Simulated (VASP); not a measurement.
# PtF2 (R-3m) in VASP: notebook

Runs on PtF2. Level: PBE+U. Tasks: single point.

Program: VASP 6.6.1. These are calculated values, not measurements. Logs are shortened: lines on timing, memory, paths and dates and some standing lists are left out, and cuts for length are marked.

## 1. Starting point

The structure is trigonal, space group R-3m (No. 166). The conventional cell has a = 3.130 Å, b = 3.130 Å, c = 14.193 Å, α = 90.00°, β = 90.00°, γ = 120.00°. Pt (site symmetry -3m) is surrounded by 6 F at 2.14 Å. Around F (site symmetry 3m) lie 3 Pt at 2.14 Å.

The cell was built by a generator and needn't be a form met in nature.

## 2. Single point, PBE+U, collinear spin, zero start

The input, INCAR:

```
PREC = Accurate ; ENCUT = 520
EDIFF = 1E-7 ; ISMEAR = 0
SIGMA = 0.05 ; LREAL = False
LASPH = True ; NELM = 60
ALGO = Normal ; ISIF = 2
LWAVE = False ; LCHARG = False
ISPIN = 2 ; MAGMOM = 0 0 0
LORBIT = 11 ; LMAXMIX = 4
LDAU = True ; LDAUTYPE = 2
LDAUL = 2 -1 ; LDAUU = 6 0
LDAUJ = 0 0 ; LDAUPRINT = 1
GGA = PE
```

The input, KPOINTS:

```
regular mesh
0
Gamma
  7 7 7
```

The input, POSCAR:

```
PtF2
1.0
    1.5647742300      0.9034228200      4.7309018300
   -1.5647742300      0.9034228200      4.7309018300
    0.0000000000     -1.8068456500      4.7309018300
Pt F
1 2
Direct
    0.0000000000      0.0000000000      0.0000000000
    0.2520000000      0.2520000000      0.2520000000
    0.7480000000      0.7480000000      0.7480000000
```

Potentials or basis: VASP PAW PBE potentials, release 64 (Pt, F).

Started as:

```console
$ cat potpaw_PBE.64/Pt/POTCAR potpaw_PBE.64/F/POTCAR > POTCAR
$ mpirun -np 1 vasp_std > vasp.out
```

OUTCAR:

```text
PREC = Accurate
   ENCUT = 520
   EDIFF = 1E-7
   ISMEAR = 0
   LREAL = False
   LASPH = True
   NELM = 60
   ISIF = 2
   ISPIN = 2
   LORBIT = 11
   GGA = PE

 ion  position               nearest neighbor table
   1  0.000  0.000  0.000-   3 2.14   3 2.14   2 2.14   2 2.14   3 2.14   2 2.14
   2  0.252  0.252  0.252-   1 2.14   1 2.14   1 2.14
   3  0.748  0.748  0.748-   1 2.14   1 2.14   1 2.14

  LATTYP: Found a trigonal (rhomboedric) cell.
 ALAT       =     5.0642001647
 COS(alpha) =     0.8090535273

  Lattice vectors:

 A1 = (   1.5647742300,   0.9034228200,   4.7309018300)
 A2 = (  -1.5647742300,   0.9034228200,   4.7309018300)
 A3 = (   0.0000000000,  -1.8068456500,   4.7309018300)

Analysis of symmetry for initial positions (statically):
=====================================================================
 Subroutine PRICEL returns:
 Original cell was already a primitive cell.

 Routine SETGRP: Setting up the symmetry group for a
 trigonal (rhombohedral) supercell.

 Subroutine GETGRP returns: Found 12 space group operations
 (whereof 12 operations were pure point group operations)
 out of a pool of 12 trial point group operations.

The static configuration has the point symmetry D_3d.

Analysis of symmetry for dynamics (positions and initial velocities):
=====================================================================
 Subroutine PRICEL returns:
 Original cell was already a primitive cell.

 Routine SETGRP: Setting up the symmetry group for a
 trigonal (rhombohedral) supercell.

 Subroutine GETGRP returns: Found 12 space group operations
 (whereof 12 operations were pure point group operations)
 out of a pool of 12 trial point group operations.

The dynamic configuration has the point symmetry D_3d.

Analysis of structural, dynamic, and magnetic symmetry:
=====================================================================
 Subroutine PRICEL returns:
 Original cell was already a primitive cell.

 Routine SETGRP: Setting up the symmetry group for a
[... 187 lines left out ...]
  o =  0.6725  v =  0.0000  0.8475  0.0000  0.0000  0.5309  0.0000  0.0000  0.0000  0.0000  0.0000      0.0000  0.0000  0.0000  0.0000  0.0000  0.0000  0.0000  0.0000  0.0000  0.0000
  o =  0.9837  v =  0.0000  0.0000  0.0000  0.0000  0.0000  0.0000 -0.5309 -0.0000  0.0000  0.8475      0.0000  0.0000  0.0000  0.0000  0.0000  0.0000  0.0000  0.0000  0.0000  0.0000
  o =  0.9837  v =  0.0000  0.0000  0.0000  0.0000  0.0000 -0.8475  0.0000 -0.0000  0.5309  0.0000      0.0000  0.0000  0.0000  0.0000  0.0000  0.0000  0.0000  0.0000  0.0000  0.0000
  o =  0.9837  v =  0.0000 -0.5309 -0.0000  0.0000  0.8475  0.0000  0.0000  0.0000  0.0000  0.0000      0.0000  0.0000  0.0000  0.0000  0.0000  0.0000  0.0000  0.0000  0.0000  0.0000
  o =  0.9837  v = -0.8475  0.0000 -0.0000  0.5309  0.0000  0.0000  0.0000  0.0000  0.0000  0.0000      0.0000  0.0000  0.0000  0.0000  0.0000  0.0000  0.0000  0.0000  0.0000  0.0000
  o =  0.9842  v =  0.0000  0.0000 -1.0000  0.0000 -0.0000  0.0000  0.0000  0.0000  0.0000  0.0000      0.0000  0.0000  0.0000  0.0000  0.0000  0.0000  0.0000  0.0000  0.0000  0.0000
  o =  0.9842  v =  0.0000  0.0000  0.0000  0.0000  0.0000  0.0000  0.0000 -1.0000  0.0000 -0.0000      0.0000  0.0000  0.0000  0.0000  0.0000  0.0000  0.0000  0.0000  0.0000  0.0000

 number of electron      23.9999996 magnetization       0.0000579

 Free energy of the ion-electron system (eV)
  ---------------------------------------------------
  ext. energy  EPLUGINS =         0.00000000
  ---------------------------------------------------
  free energy    TOTEN  =        -6.78799490 eV

  energy without entropy =       -6.78209475  energy(sigma->0) =       -6.78504483

 E-fermi :   3.9716     XC(G=0): -10.3345

 val. band max:        3.9628838038   @ k =  -0.1429   0.4286   0.1429
 cond. band min:       3.9828001066   @ k =  -0.1429   0.4286   0.1429
 fundamental gap:      0.0199163028
 Fermi energy:         3.9715636301

 spin component 1

 k-point     1 :       0.0000    0.0000    0.0000
  band No.  band energies     occupation
      1     -20.9965      1.00000
      2     -20.3727      1.00000
      3      -4.8529      1.00000
      4      -3.9194      1.00000
      5      -3.9194      1.00000
      6      -1.4059      1.00000
[... 895 lines left out ...]
      5      -3.4757      1.00000
      6      -2.7467      1.00000
[... 8 lines left out ...]
     15      11.6975      0.00000
     16      16.3932      0.00000

 [... further k-points ...]

------------------------ aborting loop because EDIFF is reached ----------------------------------------

  FORCE on cell =-STRESS in cart. coord.  units (eV):
  Direction    XX          YY          ZZ          XY          YZ          ZX
  --------------------------------------------------------------------------------------
  -------------------------------------------------------------------------------------
  Total        5.8185882      5.8185882      1.5011875      0.0000000     -0.0000000      0.0000000
  in kB      232.3219672    232.3219675     59.9387366      0.0000000     -0.0000000      0.0000000
  external PRESSURE =     174.8608904 kB  Pullay stress =       0.0000000 kB

 VOLUME and BASIS-vectors are now :
 -----------------------------------------------------------------------------
  energy-cutoff  :      520.00
  volume of cell :       40.13
      direct lattice vectors                 reciprocal lattice vectors
     1.564774230  0.903422820  4.730901830     0.319534915  0.184483569  0.070458730
    -1.564774230  0.903422820  4.730901830    -0.319534915  0.184483569  0.070458730
     0.000000000 -1.806845650  4.730901830     0.000000000 -0.368967138  0.070458729

 POSITION                                       TOTAL-FORCE (eV/Angst)
 -----------------------------------------------------------------------------------
      0.00000      0.00000      0.00000         0.000000      0.000000     -0.000000
      0.00000     -0.00000      3.57656         0.000000      0.000000     -0.525323
      0.00000     -0.00000     10.61614         0.000000     -0.000000      0.525323
 -----------------------------------------------------------------------------------
    total drift:                               -0.000000      0.000000     -0.000000

  FREE ENERGIE OF THE ION-ELECTRON SYSTEM (eV)
  ---------------------------------------------------
  free  energy   TOTEN  =        -6.7879949020 eV

  energy  without entropy=       -6.7820947489  energy(sigma->0) =       -6.78504483

 total charge

# of ion       s       p       d       tot
------------------------------------------
    1        0.384   0.387   8.530   9.301
    2        1.758   4.260   0.000   6.018
    3        1.758   4.260   0.000   6.018
--------------------------------------------------
tot          3.900   8.908   8.530  21.338

 magnetization (x)

# of ion       s       p       d       tot
------------------------------------------
    1       -0.000   0.000   0.000   0.000
    2        0.000   0.000   0.000   0.000
    3        0.000   0.000   0.000   0.000
--------------------------------------------------
tot          0.000   0.000   0.000   0.000
```

Wall time 2.9 min (1 thread of AMD EPYC 7R43 (Zen 3), shared host); peak memory 0.28 GiB.

Results:

```
Free energy                                           : -6.7880 eV
Pressure                                              : 17.5 GPa
Largest force                                         : 0.525 eV/Å
Band gap on the k mesh                                : none (metal or under the smearing width)
Net moment                                            : 0.00 μB per cell
Valence electrons inside the program's atomic spheres : Pt 9.30; F 6.02
```

Forces in eV/Å, atoms in the order of the input:
```
Pt   0.000  0.000  0.000
F    0.000  0.000 -0.525
F    0.000  0.000  0.525
```

Levels at points of the mesh, in eV from the Fermi level:
Spin up:
```
           k point  band 8  band 9  band 10  band 11  band 12  band 13  band 14  band 15  band 16
(0.00, 0.00, 0.00)   -4.92   -4.37    -4.37    -3.21     0.05     0.05     0.60     7.20    10.58
```
Spin down:
| k point | band 9 | band 10 | band 11 | band 12 | band 13 | band 14 | band 15 | band 16 |
| --- | --- | --- | --- | --- | --- | --- | --- | --- |
| (0.00, 0.00, 0.00) | -4.37 | -4.37 | -3.21 | 0.05 | 0.05 | 0.60 | 7.20 | 10.58 |

Eigenvalues of the final occupation matrices:
| site | spin | trace | eigenvalues |
| --- | --- | --- | --- |
| site 1 d | 1 | 4.30 | 0.67 0.67 0.98 0.98 0.98 |
| site 1 d | 2 | 4.30 | 0.67 0.67 0.98 0.98 0.98 |

Spin-orbit coupling is left out, which matters for the levels of Pt.

## 3. Single point, PBE+U, collinear spin, random start

The input, INCAR:

```
SYSTEM = PtF2
PREC = Accurate ; ENCUT = 520
EDIFF = 1E-6 ; ISMEAR = 0
SIGMA = 0.05 ; LREAL = .FALSE.
LASPH = .TRUE. ; NELM = 100
ALGO = Fast ; ISIF = 2
LWAVE = .FALSE. ; LCHARG = .FALSE.
ISPIN = 2 ; MAGMOM = 0.52 0 0
LORBIT = 11 ; LMAXMIX = 4
LDAU = .TRUE. ; LDAUTYPE = 2
LDAUL = 2 -1 ; LDAUU = 6 0
LDAUJ = 0 0 ; LDAUPRINT = 1
GGA = PE
```

The input, KPOINTS:

```
regular mesh
0
G
  7 7 7
  0 0 0
```

POSCAR is that of step 2.

Potentials or basis: VASP PAW PBE potentials, release 64 (Pt, F).

Started as:

```console
$ cat potpaw_PBE.64/Pt/POTCAR potpaw_PBE.64/F/POTCAR > POTCAR
$ mpirun -np 1 vasp_std > vasp.out
```

It took 3.3 min on 1 thread of AMD EPYC 7R43 (Zen 3), shared host; peak memory 0.27 GiB.

It converged, with:

* Free energy: -8.9719 eV
* Pressure: 20.7 GPa
* Largest force: 1.161 eV/Å
* Band gap on the k mesh: 2.12 eV, indirect (least direct gap 2.21 eV)
* Net moment: 2.00 μB per cell
* Site moments: Pt +1.74; F +0.15 μB
* Valence electrons inside the program's atomic spheres: Pt 9.19; F 6.06

Forces in eV/Å, atoms in the order of the input:
```
Pt   0.000  0.000  0.000
F    0.000  0.000 -1.161
F    0.000  0.000  1.161
```

Stress tensor (GPa, compression positive):
```
25.13  0.00  0.00
 0.00 25.13  0.00
 0.00  0.00 11.95
```

Levels at points of the mesh, in eV from the valence-band top:
Spin up:
| k point | band 10 | band 11 | band 12 | band 13 | band 14 | band 15 | band 16 |
| --- | --- | --- | --- | --- | --- | --- | --- |
| (0.00, 0.00, 0.00) | -2.98 | -1.99 | -0.09 | -0.09 | 2.12 | 8.82 | 12.39 |
Spin down:
```csv
k point,band 9,band 10,band 11,band 12,band 13,band 14
"(0.00, 0.00, 0.00)",-2.53,-2.53,-1.42,2.45,4.33,4.33
```

Eigenvalues of the final occupation matrices:
| site | spin | trace | eigenvalues |
| --- | --- | --- | --- |
| site 1 d | 1 | 5.08 | 0.99 0.99 0.99 1.06 1.06 |
| site 1 d | 2 | 3.35 | 0.20 0.20 0.98 0.98 0.98 |

Caveat: spin-orbit coupling is left out, which moves the levels of the heavy elements; an odd mesh through Γ misses points on the zone boundary, where band edges often lie; forces of over 1 eV/Å show positions far from the minimum, so gaps and moduli don't describe the material at rest.

## 4. Single point, PBE+U, collinear spin, ferromagnetic start

The input, INCAR:

```
SYSTEM = PtF2
PREC = Accurate ; ENCUT = 520
EDIFF = 1E-6 ; ISMEAR = 0
SIGMA = 0.05 ; LREAL = .False.
LASPH = .True. ; NELM = 80
ALGO = Normal ; ISIF = 2
LWAVE = .False. ; LCHARG = .True.
ISPIN = 2 ; MAGMOM = 0.5 0 0
LORBIT = 11 ; NUPDOWN = 3
LMAXMIX = 4 ; LDAU = .True.
LDAUTYPE = 2 ; LDAUL = 2 -1
LDAUU = 6 0 ; LDAUJ = 0 0
LDAUPRINT = 1 ; GGA = PE
LELF = .True. ; LVHAR = .True.
```

The input, KPOINTS:

```
regular mesh
0
Gamma
  7 7 7
  0 0 0
```

POSCAR is that of step 3.

Started as:

```console
$ cat potpaw_PBE.64/Pt/POTCAR potpaw_PBE.64/F/POTCAR > POTCAR
$ mpirun -np 1 vasp_std > vasp.out
```

Run time: 4 min. Hardware: 1 thread of AMD EPYC 7R43 (Zen 3), shared host; peak memory 0.27 GiB.

Results (log left out):

```
Free energy                                           : -6.0563 eV
Pressure                                              : 28.8 GPa
Largest force                                         : 2.206 eV/Å
Net moment                                            : 3.00 μB per cell
Site moments                                          : Pt +2.28; F +0.32 μB
Valence electrons inside the program's atomic spheres : Pt 9.05; F 6.05
```

Forces on the atoms (eV/Å):
```
Pt   0.000  0.000  0.000
F    0.000  0.000 -2.206
F    0.000  0.000  2.206
```

Stress tensor (GPa, compression positive):
```
32.03  0.00  0.00
 0.00 32.03  0.00
 0.00  0.00 22.36
```

Eigenvalues of the final occupation matrices:
| site | spin | trace | eigenvalues |
| --- | --- | --- | --- |
| site 1 d | 1 | 5.08 | 0.98 0.98 0.98 1.06 1.06 |
| site 1 d | 2 | 3.01 | 0.22 0.22 0.79 0.79 0.97 |

Caveat: the moment is held away from its start; the pressure on the cell as given is tens of GPa; the total moment is fixed, so each spin has its own Fermi level; forces of over 1 eV/Å show positions far from the minimum, so gaps and moduli don't describe the material at rest. The run has no spin-orbit coupling, so splittings on Pt are missing.

## 5. Summary

| spin | fixed moment (μB) | further INCAR settings | gap on the mesh (eV) | pressure (GPa) | moment (μB) | largest force (eV/Å) |
| --- | --- | --- | --- | --- | --- | --- |
| collinear, zero start | - | ALGO = Normal; EDIFF = 1e-07 | none | 17.5 | 0.00 | 0.53 |
| collinear, random start | - | ALGO = Fast; EDIFF = 1e-06 | 2.12 | 20.7 | 2.00 | 1.16 |
| collinear, ferromagnetic start | 3 | ALGO = Normal; EDIFF = 1e-06 | - | 28.8 | 3.00 | 2.21 |

Alike in all rows: task single point; level PBE+U; potentials or basis VASP PAW PBE potentials, release 64 (Pt, F); Pt d U = 6 eV; cell as given; k mesh 7 × 7 × 7; cutoff (eV) 520; smearing gaussian 0.05 eV.

Caveats: forces of over 1 eV/Å show positions far from the minimum, so gaps and moduli don't describe the material at rest (some runs); spin-orbit coupling is left out, which moves the levels of the heavy elements (some runs); an odd mesh through Γ misses points on the zone boundary, where band edges often lie (some runs); the moment is held away from its start (some runs); the pressure on the cell as given is tens of GPa (some runs); the total moment is fixed, so each spin has its own Fermi level (some runs).

Total energies depend on the potentials used, so only differences within one code and one set of settings carry meaning.
